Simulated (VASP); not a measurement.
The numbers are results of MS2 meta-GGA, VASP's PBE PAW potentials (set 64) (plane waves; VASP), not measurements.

VASP input:

KPOINTS_OPT:
```
k-points along high-symmetry lines
10
Line-mode
Reciprocal
  0.000000   0.000000   0.000000 ! GAMMA
  0.500000   0.000000   0.500000 ! X

  0.500000   0.000000   0.500000 ! X
  0.625000   0.250000   0.625000 ! U

  0.375000   0.375000   0.750000 ! K
  0.000000   0.000000   0.000000 ! GAMMA

  0.000000   0.000000   0.000000 ! GAMMA
  0.500000   0.500000   0.500000 ! L

  0.500000   0.500000   0.500000 ! L
  0.500000   0.250000   0.750000 ! W

  0.500000   0.250000   0.750000 ! W
  0.500000   0.000000   0.500000 ! X
```

File KPOINTS:
```
Automatic mesh
0
Gamma
15 15 15
0 0 0
```

### POSCAR
```
ZrN
1
    0.0000000000     2.2871322322     2.2871322322
    2.2871322322    -0.0000000000     2.2871322322
    2.2871322322     2.2871322322    -0.0000000000
Zr N
1 1
Direct
  0.0000000000   0.0000000000   0.0000000000
  0.5000000000   0.5000000000   0.5000000000
```

INCAR:
```
NELM = 100   # most electronic steps
NEDOS = 601
ISIF = 2   # forces and stress, cell fixed
LORBIT = 11
ISMEAR = -5
SYSTEM = ZrN
LWAVE = .FALSE.
LCHARG = .FALSE.
PREC = Accurate
LREAL = .FALSE.   # projection in real space or not
ALGO = Normal   # blocked Davidson
EDIFF = 1E-7
LASPH = .TRUE.   # aspherical one-centre terms
LMAXMIX = 4   # l cut-off of mixed one-centre charges
LMIXTAU = .TRUE.
ENCUT = 520   # plane-wave cut-off (eV)
METAGGA = MS2
```

POTCAR, in this order: Zr_sv N (PBE.64 set). Program: vasp_std.

For a metal the tetrahedron method with Blöchl corrections gives inexact stress and forces.

### Question
What does the run give for the energy per atom (σ→0), band gap (over mesh and band path)?

### Answer

energy per atom (σ→0): -11.261 eV/atom
band gap (over mesh and band path): none (metal, semimetal or under 0.01 eV)

File OSZICAR:
```
...
DAV:  23    -0.225212978898E+02    0.25866E-04   -0.86752E-05  3956   0.823E-02    0.126E-01
DAV:  24    -0.225212752390E+02    0.22651E-04   -0.24497E-05  4000   0.519E-02    0.844E-02
DAV:  25    -0.225212448785E+02    0.30361E-04   -0.89338E-05  3876   0.905E-02    0.432E-02
DAV:  26    -0.225212502298E+02   -0.53513E-05   -0.21914E-05  3608   0.486E-02    0.207E-02
DAV:  27    -0.225212494685E+02    0.76134E-06   -0.87146E-07  4136   0.962E-03    0.209E-02
DAV:  28    -0.225212494798E+02   -0.11318E-07   -0.96795E-07  3984   0.751E-03
   1 F= -.22521249E+02 E0= -.22521249E+02  d E =0.000000E+00
       N       E                     dE             ncg
```

The compound is ZrN in the rock salt structure. It was relaxed first. The electron count is odd and the run is not spin-polarised, which forces a metal.
